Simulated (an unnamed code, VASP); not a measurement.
## YbCr2 in VASP and in the unnamed code

```
Yb Cr
1.0
     3.66687    0.00000    0.00000
    -1.83343    3.17560    0.00000
     0.00000    0.00000    4.79781
Yb Cr
1 2
Direct
  0.00000 0.00000 0.00000
  0.66667 0.33333 0.50000
  0.33333 0.66667 0.50000
```

Change from the starting cell: species swapped into the BaSi2 type (P6/mmm, No. 191).

Alike in both runs: functional PBE; k mesh 12 × 12 × 10; occupations gaussian, width 0.1 eV; no spin polarisation.

The unnamed code relaxed the structure, and its values are those at the end. VASP's run is a single point on that final structure, the one shown.

|  | VASP | unnamed code |
| --- | --- | --- |
| version | VASP 6.6.1 | unnamed code |
| potentials or method | VASP PAW PBE potentials, release 64 (Yb, Cr_pv) | scalar-relativistic, plane waves, PAW |
| plane-wave cutoff (eV) | 520 | 420 |
| valence electrons in the cell | 48 | 52 |

VASP gave:

- gap on the k mesh at the Fermi level (eV): none
- pressure (GPa): 1.4

Problem. What did the unnamed code give for the same quantities?

Solution. gap on the k mesh at the Fermi level (eV): none; pressure (GPa): 0.0.

A gap of «none» marks a metal or a gap that the smearing closes. With one functional, cell and mesh, what is left measures potentials, basis and numerics. The two sets of potentials don't hold the same shells in valence.

Caveats: without U or exact exchange the f levels are misplaced, which can close gaps and shift moments and volumes. The runs have no spin-orbit coupling, so splittings on Yb are missing. Spin polarisation is off, so any magnetic state and its effect on volume and gap are missing.

Time and hardware:

- unnamed code: 58 s of wall time on 1 thread of an Intel Xeon Platinum 8375C (Ice Lake), started by `dft run input.yaml --threads 1 --pin off --max-ram 2560MiB --backend cpu --events-out ev --progress --plain --runs-dir out`.

Each run was timed once on a shared host, so it is rough. The unnamed code's time covers its whole relaxation, of 5 steps. The unnamed code was a development build.
